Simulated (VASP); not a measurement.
These are PBE GGA, VASP's PBE PAW potentials (set 64) (plane waves; VASP) values and carry that method's errors.

The input files of a VASP run:

KPOINTS:
```
Automatic mesh
0
Gamma
5 5 3
0 0 0
```

### POSCAR
```
NdAs
1
    4.6690390000     0.0000000000     0.0000000000
   -2.3345190000     4.0435060000     0.0000000000
    0.0000000000     0.0000000000     7.6468080000
Nd As
2 2
Direct
  0.6666670000   0.3333330000   0.0000000000
  0.3333330000   0.6666670000   0.5000000000
  0.6666670000   0.3333330000   0.6252000000
  0.3333330000   0.6666670000   0.1252000000
```

**INCAR**
```
! general
SYSTEM  = NdAs
PREC    = Accurate
ENCUT   = 400
LREAL   = .FALSE.
LASPH   = .TRUE.
NELECT  = 31.98

! electronic loop
EDIFF   = 1E-6
NELM    = 100
ALGO    = Normal
LMAXMIX = 6

! smearing
ISMEAR  = 0
SIGMA   = 0.05

! functional
GGA     = PE

! ions
ISIF    = 2

! output
LWAVE   = .FALSE.
LCHARG  = .FALSE.
```

POTCAR, in this order: Nd_3 As (PBE.64 set). Program: vasp_std.

The 4f electrons are frozen in the core of the lanthanide potential, so 4f levels, which can set the real gap, and their magnetism are missing. The cell is charged, with a uniform compensating background.

Problem. What does the run give for the energy per atom (σ→0), pressure, largest force, band gap (on the k-mesh)?

Solution. 
| Item | Result |
|---|---|
| energy per atom (σ→0) | -552.9 kJ/mol of atoms |
| band gap (on the k-mesh) | none (metal, semimetal or under 0.01 eV) |
| pressure | 1.17 GPa |
| largest force | 0.125 eV/Å |

### OSZICAR
```
...
DAV:   8    -0.229180023972E+02    0.10491E-02   -0.14483E-01   572   0.180E+00    0.402E-01
DAV:   9    -0.229188180615E+02   -0.81566E-03   -0.17107E-02   484   0.636E-01    0.166E-01
DAV:  10    -0.229203502565E+02   -0.15322E-02   -0.21586E-03   568   0.225E-01    0.335E-02
DAV:  11    -0.229205093274E+02   -0.15907E-03   -0.33402E-04   472   0.975E-02    0.186E-02
DAV:  12    -0.229205161485E+02   -0.68211E-05   -0.47461E-05   588   0.358E-02    0.611E-03
DAV:  13    -0.229205195857E+02   -0.34372E-05   -0.13452E-05   424   0.183E-02    0.293E-03
DAV:  14    -0.229205194283E+02    0.15739E-06   -0.30811E-06   408   0.828E-03
   1 F= -.22920519E+02 E0= -.22919937E+02  d E =-.116448E-02
```

The structure was generated: NdAs was put into the wurtzite type (P6_3mc), which need not be its known phase. The cell was not relaxed at this level. The k-mesh is coarse (spacing up to 0.31 per Å, 2π included), so the numbers may not be converged in it. The run is one of a series of settings (NELECT = 31.98 against the base run), some of them coarse on purpose. The neutral cell has 32 electrons. With 31.98 the bands can't all be full or empty, so the run counts as metallic whatever the gap of the neutral crystal, and the missing gap doesn't show that NdAs is a metal in this structure.
